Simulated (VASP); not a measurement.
Output of a VASP run:

**OSZICAR**
```
       N       E                     dE             d eps       ncg     rms          rms(c)
DAV:   1     0.322049327063E+03    0.32205E+03   -0.18267E+04   960   0.149E+03
DAV:   2     0.698813929144E+01   -0.31506E+03   -0.30767E+03  1208   0.407E+02
DAV:   3    -0.211459993597E+02   -0.28134E+02   -0.28061E+02  1272   0.104E+02
DAV:   4    -0.224127203487E+02   -0.12667E+01   -0.12631E+01  1424   0.214E+01
DAV:   5    -0.224843969335E+02   -0.71677E-01   -0.71656E-01  1448   0.385E+00    0.120E+01
DAV:   6    -0.172335793423E+02    0.52508E+01   -0.26925E+01  1064   0.195E+01    0.763E+00
DAV:   7    -0.170392791178E+02    0.19430E+00   -0.30106E+00  1184   0.752E+00    0.708E+00
DAV:   8    -0.168502912005E+02    0.18899E+00   -0.39395E-01  1080   0.341E+00    0.288E+00
DAV:   9    -0.167896286435E+02    0.60663E-01   -0.17368E-01  1176   0.254E+00    0.944E-01
DAV:  10    -0.167926501654E+02   -0.30215E-02   -0.25222E-02  1224   0.778E-01    0.356E-01
DAV:  11    -0.167954929865E+02   -0.28428E-02   -0.12085E-02  1200   0.496E-01    0.247E-01
DAV:  12    -0.167948658759E+02    0.62711E-03   -0.55204E-03  1152   0.367E-01    0.950E-02
DAV:  13    -0.167949032472E+02   -0.37371E-04   -0.42696E-04  1320   0.796E-02    0.470E-02
DAV:  14    -0.167949483950E+02   -0.45148E-04   -0.11972E-04  1176   0.473E-02    0.399E-02
DAV:  15    -0.167949408816E+02    0.75134E-05   -0.14534E-04  1120   0.515E-02    0.453E-03
DAV:  16    -0.167949422326E+02   -0.13510E-05   -0.13842E-05  1104   0.155E-02    0.601E-03
DAV:  17    -0.167949425745E+02   -0.34184E-06   -0.11086E-06   800   0.522E-03
   1 F= -.16794943E+02 E0= -.16794943E+02  d E =-.866727E-13  mag=    -0.0000    -0.0000     0.0000
       N       E                     dE             ncg
       N       E                     dE             ncg
       N       E                     dE             ncg
       N       E                     dE             ncg
       N       E                     dE             ncg
```

**OUTCAR**
```
------------------------ aborting loop because EDIFF is reached ----------------------------------------
  FORCE on cell =-STRESS in cart. coord.  units (eV):
  Direction    XX          YY          ZZ          XY          YZ          ZX
  --------------------------------------------------------------------------------------
  Total       -0.0532965     -0.0532965     -0.0532965      0.0000000      0.0000000     -0.0000000
  in kB       -0.5821788     -0.5821788     -0.5821788      0.0000000      0.0000000     -0.0000000
  external PRESSURE =      -0.5821788 kB  Pullay stress =       0.0000000 kB
  volume of cell :      146.67
      direct lattice vectors                 reciprocal lattice vectors
     5.273727420  0.000000000  0.000000000     0.189619205  0.000000000  0.000000000
     0.000000000  5.273727420  0.000000000     0.000000000  0.189619205  0.000000000
     0.000000000  0.000000000  5.273727420     0.000000000  0.000000000  0.189619205
 POSITION                                       TOTAL-FORCE (eV/Angst)
 -----------------------------------------------------------------------------------
      2.63686      0.00000      0.00000         0.000000      0.000000      0.000000
      0.00000      2.63686      0.00000         0.000000      0.000000      0.000000
      0.00000      0.00000      2.63686         0.000000      0.000000      0.000000
      2.63686      2.63686      2.63686         0.000000      0.000000      0.000000
      0.00000      0.00000      0.00000         0.000000      0.000000      0.000000
 -----------------------------------------------------------------------------------
    total drift:                                0.000000      0.000000      0.000000
  FREE ENERGIE OF THE ION-ELECTRON SYSTEM (eV)
  ---------------------------------------------------
  free  energy   TOTEN  =       -16.7949425745 eV

  energy  without entropy=      -16.7949425745  energy(sigma->0) =      -16.79494257

 Ion:    1  E_soc:     -0.0081685

 Ion:    2  E_soc:     -0.0081685

 Ion:    3  E_soc:     -0.0081684

 Ion:    4  E_soc:     -0.2485400

 Ion:    5  E_soc:     -0.0002800
```
(Selected blocks of OUTCAR.)

File POSCAR:
```
K3IO
1
    5.2737274204    -0.0000000000     0.0000000000
   -0.0000000000     5.2737274204    -0.0000000000
    0.0000000000    -0.0000000000     5.2737274204
K I O
3 1 1
Direct
  0.5000000000   0.0000000000   0.0000000000
  0.0000000000   0.5000000000   0.0000000000
  0.0000000000   0.0000000000   0.5000000000
  0.5000000000   0.5000000000   0.5000000000
  0.0000000000   0.0000000000   0.0000000000
```

Reconstruct the remaining input files.

Several could match; the one computed here: the input of the run itself, PBEsol GGA with spin-orbit coupling, plane waves, VASP's PBE PAW potentials (set 64).

### INCAR
```
# general
SYSTEM    =K3IO
PREC      =Accurate
ENCUT     =520   # plane-wave cut-off (eV)
LREAL     =.FALSE.
LASPH     =.TRUE.   # aspherical one-centre terms

# electronic loop
EDIFF     =1E-6   # SCF stop (eV)
NELM      =100
ALGO      =Normal   # blocked Davidson
LMAXMIX   =4   # l cut-off of mixed one-centre charges

# smearing
ISMEAR    =0   # Gaussian
SIGMA     =0.05   # width (eV)

# functional
GGA       =PS
GGA_COMPAT=.FALSE.

# spin
MAGMOM    =0 0 0 0 0 0 0 0 0 0 0 0 0 0 0
LSORBIT   =.TRUE.

# output
LWAVE     =.FALSE.
LCHARG    =.FALSE.
```

### KPOINTS
```
Automatic mesh
0
Gamma
4 4 4
0 0 0
```

File KPOINTS_OPT:
```
k-points along high-symmetry lines
8
Line-mode
Reciprocal
  0.000000   0.000000   0.000000 ! GAMMA
  0.000000   0.500000   0.000000 ! X

  0.000000   0.500000   0.000000 ! X
  0.500000   0.500000   0.000000 ! M

  0.500000   0.500000   0.000000 ! M
  0.000000   0.000000   0.000000 ! GAMMA

  0.000000   0.000000   0.000000 ! GAMMA
  0.500000   0.500000   0.500000 ! R

  0.500000   0.500000   0.500000 ! R
  0.000000   0.500000   0.000000 ! X

  0.500000   0.500000   0.500000 ! R
  0.500000   0.500000   0.000000 ! M
```

POTCAR, in this order: K_sv I O (PBE.64 set). Program: vasp_ncl.

The structure comes from a computed database's K3IO entry (Pm-3m); how it stands against other phases isn't given here. It was relaxed first.
